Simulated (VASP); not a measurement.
A convergence study with VASP on MgF2 (rutile): a few settings are varied, all else stays as given below, so the limit is that of these other settings. The cell's lengths are 1 % over those of the tabulated start and one atom is moved, so it is off equilibrium.

```xyz
6
Lattice="4.6662 0.0000 0.0000 0.0000 4.6662 0.0000 0.0000 0.0000 3.0805" Properties=species:S:1:pos:R:3 pbc="T T T"
Mg     0.0000     0.0000     0.0000
Mg     2.3331     2.3331     1.5402
F      1.4139     1.4139     0.0000
F      3.7470     0.9192     1.5402
F      0.9192     3.7470     1.5402
F      3.3129     3.2523     0.0000
```

Computed with PBE GGA, VASP's PBE PAW potentials (set 64) (plane waves; VASP). The last row used: 900 eV cut-off, 4×4×6 Γ-centred mesh, Gaussian smearing of 0.050 eV, potentials Mg F_h.

Gaps are read on the run's mesh, which can miss a band edge. Energies of different potentials or hybrids have different zeros.

```csv
setting,E (eV/atom),pressure (GPa),largest force (eV/Å),gap on the mesh (eV),plane waves
"ENCUT = 300, POTCAR Mg F",-5.3746,-75.23,0.576,7.047,812
"ENCUT = 400, POTCAR Mg F",-5.2708,-9.64,0.534,6.916,1240
"ENCUT = 520, POTCAR Mg F",-5.2542,0.73,0.540,6.889,1827
"ENCUT = 700, POTCAR Mg F",-5.2581,0.48,0.542,6.894,2844
"ENCUT = 900, POTCAR Mg F",…,…,0.542,…,4135
"ENCUT = 300, POTCAR Mg_pv F",-5.2105,-123.66,0.584,7.043,812
"ENCUT = 400, POTCAR Mg_pv F",-5.2495,-12.17,0.533,6.926,1240
"ENCUT = 520, POTCAR Mg_pv F",-5.2373,1.54,0.541,6.901,1827
"ENCUT = 700, POTCAR Mg_pv F",-5.2415,1.17,0.541,6.907,2844
"ENCUT = 900, POTCAR Mg_pv F",-5.2424,1.88,0.542,6.909,4135
"ENCUT = 300, POTCAR Mg_sv F",-5.4808,-224.56,0.456,7.699,812
"ENCUT = 400, POTCAR Mg_sv F",-5.2676,-35.46,0.555,7.037,1240
"ENCUT = 700, POTCAR Mg_sv F",-5.2477,0.99,0.539,6.917,2844
"ENCUT = 900, POTCAR Mg_sv F",-5.2446,1.80,0.537,6.912,4135
"ENCUT = 300, POTCAR Mg F_s",-5.2516,-2.36,0.543,6.893,812
"ENCUT = 400, POTCAR Mg F_s",-5.2487,0.87,0.540,6.876,1240
"ENCUT = 520, POTCAR Mg F_s",-5.2525,0.79,0.540,6.881,1827
"ENCUT = 700, POTCAR Mg F_s",…,…,0.541,…,2844
"ENCUT = 900, POTCAR Mg F_s",-5.2535,1.14,0.540,6.881,4135
"ENCUT = 300, POTCAR Mg F_h",-2.3057,-483.94,0.811,4.601,812
"ENCUT = 400, POTCAR Mg F_h",-3.8860,-302.49,0.598,6.014,1240
"ENCUT = 520, POTCAR Mg F_h",-4.9570,-126.33,0.660,6.700,1827
"ENCUT = 700, POTCAR Mg F_h",-5.2417,-20.76,0.549,6.875,2844
"ENCUT = 900, POTCAR Mg F_h",-5.2603,-0.01,0.541,6.900,4135
```

Some entries are withheld; supply them.

- ENCUT = 900, POTCAR Mg F, E (eV/atom): -5.2587
- ENCUT = 900, POTCAR Mg F, pressure (GPa): 0.98
- ENCUT = 900, POTCAR Mg F, gap on the mesh (eV): 6.896
- ENCUT = 700, POTCAR Mg F_s, E (eV/atom): -5.2533
- ENCUT = 700, POTCAR Mg F_s, pressure (GPa): 1.13
- ENCUT = 700, POTCAR Mg F_s, gap on the mesh (eV): 6.880

Left out are rungs that failed or repeat a setting and relaxations that didn't move; long series are thinned to 24 rows.

The compound is MgF2 in the rutile structure. The cell was not relaxed at this level, it is distorted from the ideal structure.
